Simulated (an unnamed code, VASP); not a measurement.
# Cross-check of SnSe between VASP and the unnamed code, part 2 of 2

Aim: how closely do two programs agree when they are given the same cell, functional and k mesh? The cell is generated by rule, not measured, and may not be a known phase. The cell is taken from a series of runs on this material, whose earlier steps may have relaxed, scaled, displaced or heated it; both programs get it as it stands.

VASP 6.6.1 and the unnamed code.

So far: Starting point; VASP: relaxation of cell and atoms, LDA.

The structure was built from a prototype and need not be the compound's stable phase.

## Step 3: unnamed code: relaxation of cell and atoms, LDA

Level of this step: the unnamed code beside VASP: Kohn-Sham DFT, plane waves, LDA (unnamed code).

Unnamed-code runs on norm-conserving files, of PseudoDojo where its log says so.

The same cell, functional (in two slightly different forms), mesh and smearing now go to the unnamed code, which takes its cutoff from its data sets.

File input.yaml:

```yaml
crystal:
  lattice:
    - [4.9641161247, 0.0, 0.0]
    - [-2.4820580624, 4.2990506714, 0.0]
    - [0.0, 0.0, 5.9728616054]
  atoms:
    - { symbol: Sn, position: [0.3333333333, 0.6666666667, -0.0537263473] }
    - { symbol: Sn, position: [0.6666666667, 0.3333333333, 0.4462736527] }
    - { symbol: Se, position: [0.3333333333, 0.6666666667, 0.4287263473] }
    - { symbol: Se, position: [0.6666666667, 0.3333333333, 0.9287263473] }
kpoints:
  mp_grid: { grid: [9, 9, 6] }
hamiltonian:
  xc: lda
  pseudopotentials: { kind: nc, accuracy: standard }
scf:
  occupations: { method: gaussian, width: 0.02 }
output:
  forces: true
  stress: true
  eigenvalues: true
  write_density: true
  write_potential: true
  elf: true
  volumetric_format: npy
relax:
  adjacent_minimum: "off"
  f_tol: 0.003
  max_steps: 80
  cell: { stress_tol: 0.03 }
```

Command:

```bash
> dft run input.yaml --threads 4 --pin off --max-ram 16384MiB --backend cpu --events-out ev --progress --plain --runs-dir out
```

Numbers of over 12 decimals in the logs are rounded to 6 here.

Log:

```text
Engine: dft, aarch64-unknown-linux-gnu
Pseudopotentials: kind: nc
Pseudopotential: Sn, nc, valence charge 14, recommended cutoff 979.609905 eV (normal), Sn.nc.paw (PseudoDojo's, or run here from an input of PseudoDojo's; its table is named by hamiltonian.pseudopotentials.accuracy)
Pseudopotential: Se, nc, valence charge 16, recommended cutoff 1170.089609 eV (normal), Se.nc.paw (PseudoDojo's, or run here from an input of PseudoDojo's; its table is named by hamiltonian.pseudopotentials.accuracy)
Functional definition: SPW92
  exchange = slater_x
  correlation = pw_c
Crystal: 4 atoms, lattice volume = 127.467 Å³
Basis set: ecut = 1170.089609 eV, 11571 PW (Γ)
Bands: 36, of which v1, the nominal top of the filled ones, is band 30 counted from 1 (29 counted from 0)
Symmetry: 12 space group operations
Space group: P63mc (ITA 186), of the structure as read, at distance tolerance 5.0e-5 Å
k-points: 48 of 486 (time reversal used)
Non-local potential: Sn, projectors of the file, l = 0: 2, l = 1: 2, l = 2: 2
Non-local potential: Se, projectors of the file, l = 0: 2, l = 1: 2, l = 2: 2
Initial density: superposition of atomic densities (chi_scale 0.1, normalization cell, long waves kept (reshape's long-wave potential 0.00 eV rms))
Initial wavefunctions: pseudopotential atomic-orbital guess
Functional: x = slater, c = lda
SCF iter   1: F=—  HF=-10873.077036 eV  |F-HF|=—  |Δ(HF+E_count)|=         —  Δρ=2.94e-2  dr2=1.28e0  ethr=3.10e-3  ⟨swp⟩=7.0  Hψ=7075  notcnv=0
preconditioner: auto → Resta (q_TF=auto, 2.406 Å⁻¹)  ε∞=4.1  [insulator: Δε(μ)=0.154 eV  Ē_g=8.371 eV  σ=0.020 eV  W_gap=1.00  n_scr=22 (ndim 8)  ℏωp=14.7 eV  f_vac=0.122  D(μ)=0.00/eV (n_scr^D=0)  ε∞_Penn≈4.1]
SCF iter   2: F=—  HF=-10872.638546 eV  |F-HF|=—  |Δ(HF+E_count)|=   4.38e-1  Δρ=1.27e-2  dr2=2.16e-1  ethr=2.13e-3  ⟨swp⟩=3.6  Hψ=3083  notcnv=0  defer=76
SCF iter   3: F=—  HF=-10872.562028 eV  |F-HF|=—  |Δ(HF+E_count)|=   7.65e-2  Δρ=3.66e-3  dr2=2.38e-2  ethr=3.61e-4  ⟨swp⟩=3.5  Hψ=3431  notcnv=0  defer=79
SCF iter   4: F=—  HF=-10872.556225 eV  |F-HF|=—  |Δ(HF+E_count)|=   5.80e-3  Δρ=9.59e-4  dr2=2.00e-3  ethr=3.97e-5  ⟨swp⟩=2.5  Hψ=2234  notcnv=0  defer=79
SCF iter   5: F=—  HF=-10872.556070 eV  |F-HF|=—  |Δ(HF+E_count)|=   1.55e-4  Δρ=2.93e-4  dr2=1.87e-4  ethr=3.34e-6  ⟨swp⟩=2.5  Hψ=2360  notcnv=0  defer=79
SCF iter   6: F=—  HF=-10872.556194 eV  |F-HF|=—  |Δ(HF+E_count)|=   1.24e-4  Δρ=1.03e-4  dr2=9.14e-6  ethr=3.11e-7  ⟨swp⟩=2.1  Hψ=2069  notcnv=0  defer=79
SCF iter   7: F=—  HF=-10872.556545 eV  |F-HF|=—  |Δ(HF+E_count)|=   3.51e-4  Δρ=1.75e-5  dr2=2.54e-7  ethr=1.52e-8  ⟨swp⟩=2.2  Hψ=2989  notcnv=0  defer=79
SCF iter   8: F=-10872.556545 eV  HF=-10872.556545 eV  |F-HF|=4.76e-9  |Δ(HF+E_count)|=   1.64e-7  Δρ=5.80e-6  dr2=2.88e-8  ethr=1.67e-10  ⟨swp⟩=17.5  Hψ=14611  notcnv=0
SCF 1 converged in 8 iterations: F = -10872.556545 eV  dr2 = 2.88e-8
relax step   1: F+E_penalty+E_count = -10872.55654549 eV  Δ(F+E_penalty+E_count) = +0.000e0 eV  max|allowed force component| = 9.020e-3 eV/Å  Δτ_max = 0.0000 Å  P = -0.050 GPa  Ω = 127.467 Å³  (8 SCF iters, dr2 threshold 1.00e-7 eV, accepted)
[...]
relax step   2: F+E_penalty+E_count = -10872.55771196 eV  Δ(F+E_penalty+E_count) = -1.166e-3 eV  max|allowed force component| = 1.930e-2 eV/Å  Δτ_max = 0.0037 Å  P = +0.045 GPa  Ω = 127.204 Å³  energy of the carried Pulay correction = +1.160e-5 eV  (4 SCF iters, dr2 threshold 4.00e-7 eV, accepted)
[...]
relax step   5: F+E_penalty+E_count = -10872.55884470 eV  Δ(F+E_penalty+E_count) = -6.750e-5 eV  max|allowed force component| = 9.478e-4 eV/Å  Δτ_max = 0.0071 Å  P = +0.029 GPa  Ω = 126.937 Å³  energy of the carried Pulay correction = +2.342e-5 eV  (6 SCF iters, dr2 threshold 8.28e-9 eV, accepted)
[...]
relax step   6: F+E_penalty+E_count = -10872.55885975 eV  Δ(F+E_penalty+E_count) = -1.505e-5 eV  max|allowed force component| = 4.127e-4 eV/Å  Δτ_max = 0.0040 Å  P = +0.000 GPa  Ω = 127.013 Å³  energy of the carried Pulay correction = +2.003e-5 eV  (5 SCF iters, dr2 threshold 2.92e-9 eV, accepted)
[...]
relax step   7: F+E_penalty+E_count = -10872.55886275 eV  Δ(F+E_penalty+E_count) = -3.001e-6 eV  max|allowed force component| = 9.589e-5 eV/Å  Δτ_max = 0.0030 Å  P = +0.001 GPa  Ω = 127.011 Å³  energy of the carried Pulay correction = +2.013e-5 eV  (7 SCF iters, accepted)
[...]
relax step   8: F+E_penalty+E_count = -10872.55884618 eV  Δ(F+E_penalty+E_count) = +1.656e-5 eV  max|allowed force component| = 9.592e-5 eV/Å  Δτ_max = 0.0000 Å  P = +0.000 GPa  Ω = 127.011 Å³  stress off target by 4.93e-3 GPa  SCF on the basis re-selected at this cell (its energy is not comparable with the rows above)  (4 SCF iters)
basis re-selected at this cell: Δ(F+E_penalty+E_count) = +1.656e-5 eV, ΔP = -0.000 GPa vs the last step (what re-selecting the basis moved, of the pressure what is left beyond the Pulay correction that the steps carried, after the strain that the cell walked since its last selection, with what the two solves' SCF thresholds leave and, on support functions, any second-order correction that the steps lacked; it is no m [...]
SCF converged after 4 iterations
Free energy (F): -10872.558846 eV
Harris-Foulkes:  -10872.558846 eV  (|F-HF|=1.82e-12)
Internal energy: -10872.558846 eV  (E = F + TS)
E sigma→0 (E₀):  -10872.558846 eV
Fermi energy:    7.904297 eV
--- Per-component energies (eV) ---
  E_band       = -1060.697606
  E_kinetic    = 6807.921336
  E_local      = -9115.457678  (includes V_loc(G=0)·N_el)
  E_nonlocal   = -3979.458061
  E_hartree    = 3414.821409
  E_xc         = -2478.209727
  E_vxc        = -1603.345946  (∫ρ·V_xc dr)
  E_ewald      = -5522.176126
  E_smearing   = -0.000000  (= −TS)
  E_closure    = -0.000000  (closes the sum)
  Σ components = -10872.558846   (vs F -10872.558846, Δ=0.00e0)
--- Forces (eV/Å), atoms counted from 1 ---
  atom   1  Sn    -0.00000000     0.00000000    -0.00009590
  atom   2  Sn     0.00000000    -0.00000000    -0.00009590
  atom   3  Se    -0.00000000    -0.00000000     0.00009593
  atom   4  Se     0.00000000     0.00000000     0.00009593
  max |Σ_I F_I| component: 4.92e-8 eV/Å
--- Stress (GPa, compression-positive) ---
       -0.002079      -0.000000       0.000000
       -0.000000      -0.002079       0.000000
        0.000000       0.000000       0.004932
  P = ⅓ Tr σ = 0.0003 GPa (0.003 kbar)
--- Band table (eV; the first three rows and the last of 48) ---
  k-point 0: bands = [... 26 lower, 3.5412, 4.9765, 4.9765, 5.0242, 8.3779, 8.3779, 10.1177, 10.1177, ... 2 higher]
  k-point 1: bands = [... 26 lower, 3.6253, 4.8716, 4.8716, 5.6079, 8.3858, 8.3858, 9.8712, 9.8712, ... 2 higher]
  k-point 2: bands = [... 26 lower, 4.2327, 4.5861, 4.5861, 6.5844, 8.5066, 8.5066, 9.0802, 9.3459, ... 2 higher]
  k-point 47: bands = [... 26 lower, 5.5320, 5.5320, 7.7919, 7.7919, 8.0166, 8.0166, 9.1374, 9.1374, ... 2 higher]
--- Relaxed structure (7 steps of the walk, 7 accepted, 1 SCFs on fresh bases) ---
  F+E_penalty+E_count = -10872.55884618 eV   max|allowed force component| = 9.592e-5 eV/Å   (the final SCF, on the basis selected at the relaxed cell)
  cell:  # Å, volume = 127.0109 Å³
    - [4.972387, 2.8915726261939327e-11, 0]
    - [-2.486194, 4.306214, 0]
    - [0, 0, 5.931716]
  atoms:
    - { symbol: Sn, position: [0.333333, 0.666667, -0.062351] }
    - { symbol: Sn, position: [0.666667, 0.333333, 0.437649] }
    - { symbol: Se, position: [0.333333, 0.666667, 0.437351] }
    - { symbol: Se, position: [0.666667, 0.333333, 0.937351] }
```

It took 2.8 min on 4 threads of Arm Neoverse V1, shared host; peak memory 1.2 GiB.

Reading the cycles: dr2 is the Hartree energy of the density residual (eV), the measure of convergence; HF is the Harris–Foulkes estimate of the energy, which meets the free energy F at convergence.

## Step 4: Comparison

Known differences besides the potentials themselves: the two LDA forms differ slightly; the data sets hold 60 valence electrons in the unnamed code (on norm-conserving files, of PseudoDojo where its log says so) and 40 in VASP; the cutoff is 1170.09 eV in the unnamed code and 500 eV in VASP; VASP's log shows a relativistic correction to its local exchange, the unnamed code's none; the unnamed code adds a Pulay correction to the stress that steers its cell, VASP none. Total energies have different zeros and are not compared.

Both answers:

```tsv
quantity	unnamed code	VASP	difference
volume (Å³)	127.01	127.24	-0.18 %
edge a after relaxation, in the typed setting (Å)	4.972	4.974	-0.04 %
edge c after relaxation, in the typed setting (Å)	5.932	5.938	-0.10 %
```

Found at a tolerance of 0.01 Å, the end structures differ in symmetry: P6_3/mmc in the unnamed code, P6_3mc in VASP; the atoms lie within 0.05 Å of each other, which can come from where the walks stopped or from unlike electronic states.

## Step 5: Results

| Item | Value |
| --- | --- |
| difference in volume (relaxation of cell and atoms, LDA) | -0.18 % |

What this shows: The difference in volume is -0.18 % (relaxation of cell and atoms, LDA), within the 1.2 % picked in this series as the mark of a large difference, as far as the stopping tolerances let one tell. The data sets hold unlike numbers of valence electrons (60 in the unnamed code and 40 in VASP), so part of the differences may come from the potentials. 1 further pair of this series is not shown here. Such differences can come from data sets, numerical settings and the points named under the comparisons, not from the functional's error against experiment.

[Lines on the potential files, build, host, timing and source positions are cut from VASP's logs without a mark.]

[Logs are printed without paths, hosts, clocks, repeated set-up lines and the standing remarks that a program may print on its own settings, such as how far it seeks lower states.]

[Hosts, paths, dates, database ids (printed as entryN), source tags and the programs' standing remarks are cut or masked in the printed files.]

[VASP runs that did not converge can be left out without a line of their own.]
